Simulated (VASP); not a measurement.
These are PBE GGA + U (Dudarev), VASP's PBE PAW potentials (set 64) (plane waves; VASP 6.6.1) values and carry that method's errors.

VASP input:

**KPOINTS**
```
Regular mesh
0
G
  7 7 7
```

File POSCAR:
```
Cu3Au
1
    3.7500000000     0.0000000000     0.0000000000
    0.0000000000     3.7500000000     0.0000000000
    0.0000000000     0.0000000000     3.7500000000
Cu Au
3 1
Direct
  0.0000000000   0.5000000000   0.5000000000
  0.5000000000   0.0000000000   0.5000000000
  0.5000000000   0.5000000000   0.0000000000
  0.0000000000   0.0000000000   0.0000000000
```

**INCAR**
```
ALGO  =  Normal
EDIFF  =  1E-6
ENCUT  =  400
GGA  =  PE
ISIF  =  2
ISMEAR  =  1
LASPH  =  T
LCHARG  =  F
LDAU  =  T
LDAUJ  =  0 0
LDAUL  =  2 -1
LDAUPRINT  =  1
LDAUTYPE  =  2
LDAUU  =  2.0 0
LMAXMIX  =  6
LORBIT  =  10
LREAL  =  F
LWAVE  =  F
NELM  =  100
PREC  =  Accurate
SIGMA  =  0.1
SYSTEM  =  Cu3Au
```

POTCAR, in this order: Cu Au (PBE.64 set). Program: vasp_std.

Unless said otherwise, spin-orbit coupling is left out, though it shifts the bands of the heavy elements here.

What does the run give for the energy per atom (σ→0), pressure, band gap (on the k-mesh)?

```yaml
energy per atom (σ→0): -3124 meV/atom
band gap (on the k-mesh): none (metal, semimetal or under 0.01 eV)
pressure: 2.40 GPa
```

OSZICAR:
```
...
DAV:   8    -0.125157787718E+02    0.50012E-01   -0.21841E-01  1558   0.106E+01    0.291E+00
DAV:   9    -0.125046481608E+02    0.11131E-01   -0.87312E-02  1614   0.742E+00    0.978E-01
DAV:  10    -0.124987874272E+02    0.58607E-02   -0.35356E-02  1650   0.495E+00    0.177E-01
DAV:  11    -0.124989901391E+02   -0.20271E-03   -0.31416E-03  1522   0.765E-01    0.946E-02
DAV:  12    -0.124989221571E+02    0.67982E-04   -0.25717E-04  1554   0.195E-01    0.112E-02
DAV:  13    -0.124989220592E+02    0.97955E-07   -0.42420E-05  1436   0.671E-02    0.382E-03
DAV:  14    -0.124989217154E+02    0.34378E-06   -0.13708E-06   722   0.160E-02
   1 F= -.12498922E+02 E0= -.12497832E+02  d E =-.326841E-02
```

The compound is Cu3Au in the L1_2 structure. The cell was not relaxed at this level. The run is one of a series of settings (LDAU = .TRUE., LDAUJ = 0 0, LDAUL = 2 -1, LDAUTYPE = 2, LDAUU = 2.0 0 against the base run), some of them coarse on purpose.
